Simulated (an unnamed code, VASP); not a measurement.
## ZnAu (Au-Zn stack, (100) layers) in two plane-wave programs

One calculation is typed for both programs; each brings its own data sets. How far apart do they land? Of the first pair: The structure shown is the start of the unnamed-code relaxation below; VASP solves that cell, so the two are compared at the walk's first step.

Main program and level: unnamed code; plane waves, with VASP 6.6.1 beside it; PBEsol.

### Step 1. Set-up

The cell holds 2 atoms: 1 Au and 1 Zn. Its edges and angles: a = 2.776 Å, b = 2.776 Å, c = 27.726 Å, α = 90.0°, β = 90.0°, γ = 90.0°. It derives from ZnAu. Vacuum lies along c. The height across the vacuum is the one that the program set for its solve, not the one typed.

### Step 2. The unnamed code: relaxation, PBEsol

The unnamed code runs on its PAW soft_1 files.

The two programs are compared at the cell with which this relaxation starts, whose forces are those of its first step.

Input file input.yaml:

```yaml
crystal:
  lattice:
    - [2.77596, 0.0, 0.0]
    - [0.0, 2.77596, 0.0]
    - [0.0, 0.0, 12.9629]
  atoms:
    - { symbol: Au, position: [0.0, 0.0, 0.42428782] }
    - { symbol: Zn, position: [0.5, 0.5, 0.57571218] }
  periodic: [true, true, false]
kpoints:
  mp_grid: { grid: [10, 10, 1] }
hamiltonian:
  xc: pbesol
  pseudopotentials: { kind: paw, paw: { folder: soft_1 }, xc_functional: pbe }
scf:
  occupations: { method: gaussian, width: 0.1 }
output:
  forces: true
  stress: true
  eigenvalues: true
  write_density: true
  write_potential: true
  elf: true
  volumetric_format: npy
relax:
  adjacent_minimum: "off"
  f_tol: 0.005
  max_steps: 80
  cell: { stress_2d_tol: 0.02 }
```

Started as:

```sh
$ dft run input.yaml --threads 8 --pin off --max-ram 20480MiB --backend cpu --events-out ev --progress --plain --runs-dir out
```

Numbers of over 12 decimals in the logs are rounded to 6 here.

The program printed:

```text
Warning: crystal.periodic: the lattice vector that does not repeat stood 0.000° off the slab's normal, 12.963 Å along it as the deck builds it. The run solves the slab on a vector along the normal, 27.726 Å long, with every atom where it was (on the deck's vector they left 11.00 Å outside them, and the widest stretch free of ions among them is 1.96 Å). A fractional position that the run reports is one of the run's ce [...]
crystal.periodic: the lattice vector that does not repeat stood 0.000° off the slab's normal, 12.963 Å along it as the deck builds it. The run solves the slab on a vector along the normal, 27.726 Å long, with every atom where it was (on the deck's vector they left 11.00 Å outside them, and the widest stretch free of ions among them is 1.96 Å). A fractional position that the run reports is one of the run's cell, which [...]
Engine: dft, aarch64-unknown-linux-gnu
Pseudopotentials: kind: paw
Pseudopotential: Au, paw, valence charge 19, recommended cutoff 420 eV (normal), soft_1/Au.paw
Pseudopotential: Zn, paw, valence charge 12, recommended cutoff 420 eV (normal), soft_1/Zn.paw
Functional definition: PBEsol
  exchange = pbesol_x
  correlation = pbesol_c
Crystal: 2 atoms, lattice volume = 213.654 Å³
Basis set: ecut = 420 eV, 4257 PW (Γ), exchange–correlation on 40×40×384 points (8 copies of the dense FFT grid, shifted against one another)
Bands: 20, of which v1, the nominal top of the filled ones, is band 16 counted from 1 (15 counted from 0)
Symmetry: 8 space group operations
Space group: P4mm (ITA 99), of the structure as read, at distance tolerance 6.0e-5 Å
k-points: 21 of 100
Non-local potential: Au, projectors of the file, l = 0: 3, l = 1: 2, l = 2: 2, l = 3: 1
Non-local potential: Zn, projectors of the file, l = 0: 2, l = 1: 2, l = 2: 3, l = 3: 1
PAW form: soft (Blöchl's): semilocal exchange-correlation on the pseudo side does not see the compensation charge
PAW frozen core: Au, regenerated for the run's functional, and the local potential with it (the file was generated under x = pbe(κ = 0.804, μ = 0.219515), c = pbe(β = 0.066725))
PAW frozen core: Zn, regenerated for the run's functional, and the local potential with it (the file was generated under x = pbe(κ = 0.804, μ = 0.219515), c = pbe(β = 0.066725))
PAW one-centre angular grid: Au, 590 points (default); XC on 64 Gauss nodes
PAW one-centre angular grid: Zn, 590 points (default); XC on 64 Gauss nodes
Initial density: superposition of atomic densities (neutral atoms: chi_scale 0, normalization atom)
Initial wavefunctions: pseudopotential atomic-orbital guess
Functional: x = pbesol(κ = 0.804, μ = 0.123457), c = pbesol(β = 0.046)
SCF iter   1: F=—  HF=-16289.377017 eV  |F-HF|=—  |Δ(HF+E_count)|=         —  Δρ=2.49e-2  dr2=1.44e0  ethr=3.10e-3  ⟨swp⟩=13.7  Hψ=3698  notcnv=0
preconditioner: auto → LDOS  [metal: Δε(μ)=0.139 eV  Ē_g=9.356 eV  σ=0.100 eV  W_gap=0.50  n_scr=16 (ndim 8)  ℏωp=12.2 eV  f_vac=0.781  D(μ)=1.15/eV (n_scr^D=8)  β→1.0]
[...]
iter 6 did not close the SCF: its close was put off until two iterations running show no level that it waits for move by more than its bar (scf_convergence_deferred on its scf_iter line)
SCF iter   6: F=-16289.003707 eV  HF=-16289.003707 eV  |F-HF|=9.35e-10  |Δ(HF+E_count)|=   1.09e-8  Δρ=1.83e-7  dr2=5.81e-11  ethr=5.07e-12  ⟨swp⟩=15.5  Hψ=4016  notcnv=0
iter 7 did not close the SCF: its close was put off until two iterations running show no level that it waits for move by more than its bar (scf_convergence_deferred on its scf_iter line)
SCF iter   7: F=-16289.003707 eV  HF=-16289.003707 eV  |F-HF|=1.53e-10  |Δ(HF+E_count)|=  8.48e-10  Δρ=3.57e-8  dr2=2.24e-12  ethr=1.00e-12  ⟨swp⟩=9.5  Hψ=3123  notcnv=0
SCF iter   8: F=-16289.003707 eV  HF=-16289.003707 eV  |F-HF|=2.73e-11  |Δ(HF+E_count)|=  8.00e-11  Δρ=1.67e-8  dr2=1.35e-12  ethr=1.00e-12  ⟨swp⟩=8.5  Hψ=2682  notcnv=0
SCF 6 converged in 8 iterations: F = -16289.003707 eV  dr2 = 1.35e-12
relax step   6: F+E_penalty+E_count = -16289.00370662 eV  Δ(F+E_penalty+E_count) = -8.755e-6 eV  max|allowed force component| = 9.059e-5 eV/Å  Δτ_max = 0.0003 Å  P = +0.000 N/m  Ω = 201.710 Å³  energy of the carried Pulay correction = +1.020e-3 eV  fix = [c, alpha, beta]  reactions: c +0.000 N/m  (8 SCF iters, accepted)
Initial wavefunctions: pseudopotential atomic-orbital guess (no wavefunctions were taken with the density)
iter 1 solved again at ethr=3.46e-6 eV; its pass at ethr=3.10e-3 eV (dr2=1.07e-3 eV) is discarded
SCF iter   1: F=—  HF=-16289.002609 eV  |F-HF|=—  |Δ(HF+E_count)|=         —  Δρ=7.67e-5  dr2=3.45e-6  ethr=3.46e-6  ⟨swp⟩=5.0  Hψ=5599  notcnv=0
eigensolver tolerance schedule: the retry pair's looser diagonalisation over-reported the residual by 310.49 of it (diagonalisation noise at 0.53 of the residual, at the tolerance the schedule requests for it); recorded, not acted on — ethr = c·dr2/N_el stays at c = 1.0e-1
preconditioner: auto → LDOS  [insulator: Δε(μ)=0.291 eV  Ē_g=10.251 eV  σ=0.100 eV  W_gap=0.51  n_scr=16 (ndim 8)  ℏωp=12.5 eV  f_vac=0.780  D(μ)=0.94/eV (n_scr^D=8)  ε∞_Penn≈2.5  β→1.0]
SCF iter   2: F=—  HF=-16289.002628 eV  |F-HF|=—  |Δ(HF+E_count)|=   1.86e-5  Δρ=1.03e-4  dr2=1.20e-5  ethr=1.11e-8  ⟨swp⟩=4.3  Hψ=1236  notcnv=0
SCF iter   3: F=—  HF=-16289.002626 eV  |F-HF|=—  |Δ(HF+E_count)|=   1.70e-6  Δρ=1.18e-4  dr2=1.42e-5  ethr=1.11e-8  ⟨swp⟩=3.7  Hψ=891  notcnv=0
SCF iter   4: F=—  HF=-16289.002615 eV  |F-HF|=—  |Δ(HF+E_count)|=   1.06e-5  Δρ=2.51e-5  dr2=6.50e-7  ethr=1.11e-8  ⟨swp⟩=2.7  Hψ=797  notcnv=0
SCF iter   5: F=—  HF=-16289.002644 eV  |F-HF|=—  |Δ(HF+E_count)|=   2.88e-5  Δρ=4.03e-6  dr2=2.51e-8  ethr=2.10e-9  ⟨swp⟩=2.9  Hψ=755  notcnv=0
SCF iter   6: F=—  HF=-16289.002644 eV  |F-HF|=—  |Δ(HF+E_count)|=   2.39e-8  Δρ=5.94e-7  dr2=1.54e-9  ethr=8.10e-11  ⟨swp⟩=3.3  Hψ=889  notcnv=0
SCF iter   7: F=—  HF=-16289.002644 eV  |F-HF|=—  |Δ(HF+E_count)|=   5.86e-9  Δρ=3.14e-7  dr2=3.52e-10  ethr=4.97e-12  ⟨swp⟩=3.4  Hψ=927  notcnv=0
SCF iter   8: F=—  HF=-16289.002644 eV  |F-HF|=—  |Δ(HF+E_count)|=  5.49e-10  Δρ=1.20e-7  dr2=2.02e-11  ethr=1.14e-12  ⟨swp⟩=3.1  Hψ=792  notcnv=0
SCF iter   9: F=—  HF=-16289.002644 eV  |F-HF|=—  |Δ(HF+E_count)|=  2.00e-10  Δρ=3.26e-8  dr2=2.99e-12  ethr=1.00e-12  ⟨swp⟩=12.2  Hψ=3623  notcnv=0
SCF iter  10: F=-16289.002644 eV  HF=-16289.002644 eV  |F-HF|=3.09e-11  |Δ(HF+E_count)|=  5.46e-11  Δρ=8.68e-9  dr2=2.51e-13  ethr=1.00e-12  ⟨swp⟩=8.1  Hψ=2279  notcnv=0
SCF 7 converged in 10 iterations: F = -16289.002644 eV  dr2 = 2.51e-13
relax step   7: F+E_penalty+E_count = -16289.00264395 eV  Δ(F+E_penalty+E_count) = +1.063e-3 eV  max|allowed force component| = 3.184e-4 eV/Å  Δτ_max = 0.0000 Å  P = -0.000 N/m  Ω = 201.710 Å³  fix = [c, alpha, beta]  reactions: c -0.000 N/m  stress off target by 4.94e-4 N/m on what of the cell is left free  SCF on the basis re-selected at this cell (its energy is not comparable with the rows above)  (10 SCF iters)
basis re-selected at this cell: Δ(F+E_penalty+E_count) = +1.063e-3 eV, ΔP = -0.001 N/m vs the last step (what re-selecting the basis moved, of the pressure what is left beyond the Pulay correction that the steps carried, after the strain that the cell walked since its last selection, with what the two solves' SCF thresholds leave and, on support functions, any second-order correction that the steps lacked; it is no m [...]
WARN: The output density's exchange-correlation potential varies sharply where the density is thin. Do not read a vacuum level from v_tot or v_xc, or from such a field of the output density. On a cell that repeats whose density bears no net charge and no dipole along the vacuum's axis use v_es (v_loc + v_h of the components); under efield.dipole_correction with no amplitude use v_es + v_field, which holds any externa [...]
SCF converged after 10 iterations
Free energy (F): -16289.002644 eV
Harris-Foulkes:  -16289.002644 eV  (|F-HF|=3.09e-11)
Internal energy: -16288.997964 eV  (E = F + TS)
E sigma→0 (E₀):  -16289.000304 eV
Entropy (-TS):   -0.004680 eV (-2.340 meV/atom)
Fermi energy:    -4.643582 eV
--- Per-component energies (eV) ---
  E_band       = -825.753586
  E_kinetic    = 724.900164
  E_local      = -72084.133140  (includes V_loc(G=0)·N_el)
  E_nonlocal   = 920.175249
  E_hartree    = 35370.022198
  E_xc         = -291.006617
  E_vxc        = -311.210926  (∫ρ·V_xc dr)
  E_paw        = -11448.865242  (= ΣΔE_a)
  E_vpaw       = -815.530681  (= ΣTr[D̂ρ^β])
  E_aug_tail   = 0.001272  (compensation charges beyond the density's cutoff)
  E_ewald      = 30518.801270
  E_core_change = 1.106883  (= ΣΔE_core)
  E_smearing   = -0.004680  (= −TS)
  E_closure    = -0.000000  (closes the sum)
  Σ components = -16289.002644   (vs F -16289.002644, Δ=0.00e0)
--- Forces (eV/Å), atoms counted from 1 ---
  atom   1  Au     0.00000000     0.00000000    -0.00031846
  atom   2  Zn    -0.00000000    -0.00000000     0.00031842
  max |Σ_I F_I| component: 4.01e-8 eV/Å
--- 2D stress c σ (N/m, compression-positive) ---
       -0.000494       0.000000      -0.000000
        0.000000      -0.000494       0.000000
       -0.000000       0.000000      -0.000000
  P = ½ c Tr σ = -0.0005 N/m
--- Band table (eV; the first three rows and the last of 21) ---
  k-point 0: bands = [... 12 lower, -7.7041, -7.6503, -7.6503, -6.7914, -4.5131, -0.5778 (-0.5902°), 0.1714, 0.5702]
  k-point 1: bands = [... 12 lower, -8.0625, -7.6268, -7.4634, -6.9614, -4.0828, -0.3735 (-0.3857°), 0.3729, 0.7818]
  k-point 2: bands = [... 12 lower, -8.6696, -7.5667, -7.3778, -7.0195, -3.0968, 0.2281 (0.2176°), 0.9729, 1.4040]
  k-point 20: bands = [... 12 lower, -7.8139, -5.5435, -2.4767, -2.4767, -0.4319, 1.4029, 1.9743, 1.9743]
  ° read free of the cell's end (the report's vacuum.weakly_bound_levels)
--- Relaxed structure (6 steps of the walk, 6 accepted, 1 SCFs on fresh bases) ---
  F+E_penalty+E_count = -16289.00264395 eV   max|allowed force component| = 3.184e-4 eV/Å   (the final SCF, on the basis selected at the relaxed cell)
  cell:  # Å, volume = 201.7098 Å³
    - [2.697251, 0, 0]
    - [0, 2.697251, 0]
    - [0, 0, 27.725797672488]
  atoms:
    - { symbol: Au, position: [-4.1781691577911674e-19, 0, 0.198156] }
    - { symbol: Zn, position: [0.500000, 0.500000, 0.269383] }
```

Elapsed: 15 s, on 8 threads of Arm Neoverse V2, shared host; peak memory 0.66 GiB.

The column dr2 measures how far the density is from self-consistency, as an energy; F and HF (Harris–Foulkes) agree once it is small.

### Step 3. VASP: single point, PBEsol, start cell, pair 1

The same cell, functional, mesh and smearing now go to VASP, with its own data sets.

Lines of VASP's logs that name or quote its potential files are left out.

Input file INCAR:

```
SYSTEM = ZnAu
PREC = Accurate
ENCUT = 400
EDIFF = 1E-06
NELM = 120
ISMEAR = 0
SIGMA = 0.1
LREAL = .FALSE.
ALGO = Normal
GGA = PS
NBANDS = 17
LASPH = .TRUE.
LORBIT = 11
LWAVE = .FALSE.
LCHARG = .FALSE.
ISIF = 2
LDIPOL = .TRUE.
IDIPOL = 3
DIPOL = 0.5 0.5 0.234
LVHAR = .TRUE.
GGA_COMPAT = .FALSE.
NELMDL = -8
KPAR = 2
```

Input file POSCAR:

```
ZnAu
1.0
    2.7759600000      0.0000000000      0.0000000000
    0.0000000000      2.7759600000      0.0000000000
    0.0000000000      0.0000000000     27.7257980000
Au Zn
1 1
Direct
    0.0000000000      0.0000000000      0.1983712426
    0.5000000000      0.5000000000      0.2691680506
```

Input file KPOINTS:

```
Automatic mesh
0
Gamma
10 10 1
0 0 0
```

Potentials, in the order of the species: Au and Zn (PBE family, release 64).

Started as:

```sh
$ mpirun -np 2 vasp_std
```

The program printed:

```text
[banner, memory and clock lines left out]
running    2 mpi-ranks, on    1 nodes
 distrk:  each k-point on    1 cores,    2 groups
 distr:  one band on    1 cores,    1 groups

 POSCAR found type information on POSCAR AuZn
 POSCAR found :  2 types and       2 ions
|                                                                             |
|               ----> ADVICE to this user running VASP <----                  |
|                                                                             |
|     You enforced a specific xc type in the INCAR file but a different       |
|     [... a line on the potential file left out ...]
|     I HOPE YOU KNOW WHAT YOU ARE DOING!                                     |
|                                                                             |

 LDA part: xc-table for (Slater+PW92), standard interpolation
 POSCAR, INCAR and KPOINTS ok, starting setup
 FFT: planning ... GRIDC
 FFT: planning ... GRID_SOFT
 FFT: planning ... GRID
 WAVECAR not read
 entering main loop
       N       E                     dE             d eps       ncg     rms          rms(c)
DAV:   1     0.121003146396E+03    0.12100E+03   -0.76505E+03   722   0.843E+02
DAV:   2     0.583208067685E+00   -0.12042E+03   -0.11634E+03   956   0.205E+02
DAV:   3    -0.511235020503E+01   -0.56956E+01   -0.56330E+01   831   0.586E+01
DAV:   4    -0.516469276714E+01   -0.52343E-01   -0.52327E-01   899   0.544E+00
DAV:   5    -0.516555586119E+01   -0.86309E-03   -0.86308E-03   975   0.543E-01
DAV:   6    -0.516558042941E+01   -0.24568E-04   -0.24568E-04   981   0.703E-02
DAV:   7    -0.516558120394E+01   -0.77453E-06   -0.77457E-06   804   0.832E-03
DAV:   8    -0.516558125040E+01   -0.46458E-07   -0.46631E-07   534   0.183E-03    0.701E+00
DAV:   9    -0.475557629815E+01    0.41000E+00   -0.16443E+00   823   0.148E+01    0.483E+00
DAV:  10    -0.472828323238E+01    0.27293E-01   -0.20001E-01   965   0.349E+00    0.221E+00
DAV:  11    -0.472706500892E+01    0.12182E-02   -0.11991E-01   880   0.407E+00    0.565E-01
DAV:  12    -0.472234404120E+01    0.47210E-02   -0.26301E-02   977   0.251E+00    0.136E-01
DAV:  13    -0.472230771738E+01    0.36324E-04   -0.23178E-03   820   0.343E-01    0.218E-02
DAV:  14    -0.472234336503E+01   -0.35648E-04   -0.16443E-04   796   0.209E-01    0.260E-02
DAV:  15    -0.472237953566E+01   -0.36171E-04   -0.46550E-05   852   0.132E-01    0.103E-02
DAV:  16    -0.472238865280E+01   -0.91171E-05   -0.98500E-06   807   0.497E-02    0.314E-03
DAV:  17    -0.472240361112E+01   -0.14958E-04   -0.31908E-06   662   0.152E-02    0.288E-03
DAV:  18    -0.472240623456E+01   -0.26234E-05   -0.35784E-07   675   0.786E-03    0.110E-03
DAV:  19    -0.472241707859E+01   -0.10844E-04   -0.17099E-06   594   0.734E-03    0.130E-03
DAV:  20    -0.472241829507E+01   -0.12165E-05   -0.95765E-08   673   0.249E-03    0.898E-04
DAV:  21    -0.472241994603E+01   -0.16510E-05   -0.13611E-07   608   0.278E-03    0.186E-04
DAV:  22    -0.472242026605E+01   -0.32002E-06   -0.23887E-08   654   0.127E-03
   1 F= -.47224203E+01 E0= -.47188194E+01  d E =-.720178E-02
```

OUTCAR, selected parts (step 3):

```text
ion  position               nearest neighbor table
   1  0.000  0.000  0.198-   2 2.78   2 2.78   2 2.78   2 2.78
   2  0.500  0.500  0.269-   1 2.78   1 2.78   1 2.78   1 2.78

  LATTYP: Found a simple tetragonal cell.
 ALAT       =     2.7759600000
 C/A-ratio  =     9.9878233116

 Subroutine GETGRP returns: Found  8 space group operations
 (whereof  8 operations were pure point group operations)

The static configuration has the point symmetry C_4v.

 Found     21 irreducible k-points:

   k-points           NKPTS =     21   k-points in BZ     NKDIM =     21   number of bands    NBANDS=     17

   dimension x,y,z NGX =    18 NGY =   18 NGZ =  192
   dimension x,y,z NGXF=    36 NGYF=   36 NGZF=  384

   ENCUT  =  400.0 eV  29.40 Ry    5.42 a.u.   4.53  4.53 45.21*2*pi/ulx,y,z

   NELECT =      23.0000    total number of electrons

 k-points in reciprocal lattice and weights: Automatic mesh
   0.00000000  0.00000000  0.00000000       0.010
   0.10000000  0.00000000  0.00000000       0.040
   0.20000000  0.00000000  0.00000000       0.040
   0.30000000  0.00000000  0.00000000       0.040
   0.40000000  0.00000000  0.00000000       0.040
   0.50000000  0.00000000  0.00000000       0.020
   0.10000000  0.10000000  0.00000000       0.040
   0.20000000  0.10000000  0.00000000       0.080
   0.30000000  0.10000000  0.00000000       0.080
[...]
0.50000000  0.40000000  0.00000000       0.040
   0.50000000  0.50000000  0.00000000       0.010

 dipolmoment           0.000000      0.000000     -0.027069 electrons x Angstroem

 average (electrostatic) potential at core
       1 -76.3877       2 -42.3423

 E-fermi :  -2.9491

 k-point     1 :       0.0000    0.0000    0.0000
  band No.  band energies     occupation
    ...
      8      -8.5887      2.00000
      9      -5.9979      2.00000
     10      -5.9979      2.00000
     11      -5.8169      2.00000
     12      -5.2605      2.00000
     13      -2.5746      0.00000
     14       1.0907      0.00000
     15       1.6222      0.00000
     16       2.0034      0.00000
     17       2.2007      0.00000

 k-point     2 :       0.1000    0.0000    0.0000
  band No.  band energies     occupation
    ...
      8      -8.4746      2.00000
      9      -6.3224      2.00000
     10      -5.9773      2.00000
     11      -5.6136      2.00000
     12      -5.4038      2.00000
     13      -2.2001      0.00000
     14       1.2840      0.00000
     15       1.8137      0.00000
     16       2.2013      0.00000
     17       2.3923      0.00000

 k-point     3 :       0.2000    0.0000    0.0000
  band No.  band energies     occupation
    ...
      8      -7.9516      2.00000
      9      -6.8500      2.00000
     10      -5.9247      2.00000
     11      -5.7566      2.00000
     12      -5.1827      2.00000
     13      -1.3032      0.00000
     14       1.8497      0.00000
     15       2.3834      0.00000
     16       2.7882      0.00000
     17       2.9471      0.00000

  Total       -1.6025073     -1.6025073     -0.6086241      0.0000000      0.0000000      0.0000000
  in kB      -12.0171131    -12.0171131     -4.5640380      0.0000000      0.0000000      0.0000000
  external PRESSURE =      -9.5327547 kB  Pullay stress =       0.0000000 kB

  energy-cutoff  :      400.00
  volume of cell :      213.65
      direct lattice vectors                 reciprocal lattice vectors
     2.775960000  0.000000000  0.000000000     0.360235738  0.000000000  0.000000000
     0.000000000  2.775960000  0.000000000     0.000000000  0.360235738  0.000000000
     0.000000000  0.000000000 27.725798000     0.000000000  0.000000000  0.036067492

 POSITION                                       TOTAL-FORCE (eV/Angst)
 -----------------------------------------------------------------------------------
      0.00000      0.00000      5.50000         0.000000     -0.000000      0.274713
      1.38798      1.38798      7.46290         0.000000      0.000000     -0.274713
 -----------------------------------------------------------------------------------
    total drift:                                0.000000      0.000000     -0.001020

  FREE ENERGIE OF THE ION-ELECTRON SYSTEM (eV)
  ---------------------------------------------------
  free  energy   TOTEN  =        -4.7224202661 eV

  energy  without entropy=       -4.7152184822  energy(sigma->0) =       -4.71881937

 vacuum level on the upper side and lower side of the slab         1.355         1.989

 total charge
# of ion       s       p       d       tot
------------------------------------------
    1        0.622   0.297   8.726   9.646
    2        0.614   0.312   9.743  10.670
--------------------------------------------------
tot          1.236   0.610  18.470  20.316

[... 3 further parts left out ...]
```

The run ends at a pressure of -0.95 GPa, with forces up to 0.27 eV/Å.

### Step 4. Side by side

Known differences besides the potentials themselves: the unnamed code cuts the interaction across the vacuum, VASP repeats the sheet with a dipole correction (LDIPOL); the data sets hold 31 valence electrons in the unnamed code (on its PAW soft_1 files) and 23 in VASP; the cutoff is 420 eV in the unnamed code and 400 eV in VASP; the unnamed code makes its cores anew for this functional, VASP keeps those of its PBE data sets. Total energies have different zeros and are not compared.

Forces (eV/Å; atoms numbered as in POSCAR):

| atom | unnamed code x, y, z | VASP x, y, z |
| --- | --- | --- |
| Au1 | 0.000, 0.000, 0.289 | 0.000, 0.000, 0.275 |
| Zn2 | 0.000, 0.000, -0.289 | 0.000, 0.000, -0.275 |

The forces differ by 8.0 meV/Å r.m.s., which is 5.1 % of the r.m.s. force of 0.159 eV/Å (both taken over all components). Where the cell holds vacuum, a pressure given here is an average over it and none of the material.

### Step 5. The unnamed code: relaxation, PBEsol

This run makes the geometry at which the two programs are then compared.

The structure compared here is the end of the unnamed-code relaxation.

This is the run of step 2 again, met here at its other cell.

[end of part 1 of 2]

[Lines on the potential files, build, host, timing and source positions are cut from VASP's logs without a mark.]

[Logs are printed without paths, hosts, clocks, repeated set-up lines and the standing remarks that a program may print on its own settings, such as how far it seeks lower states.]

[Hosts, paths, dates, database ids (printed as entryN), source tags and the programs' standing remarks are cut or masked in the printed files.]

[VASP runs that did not converge can be left out without a line of their own.]
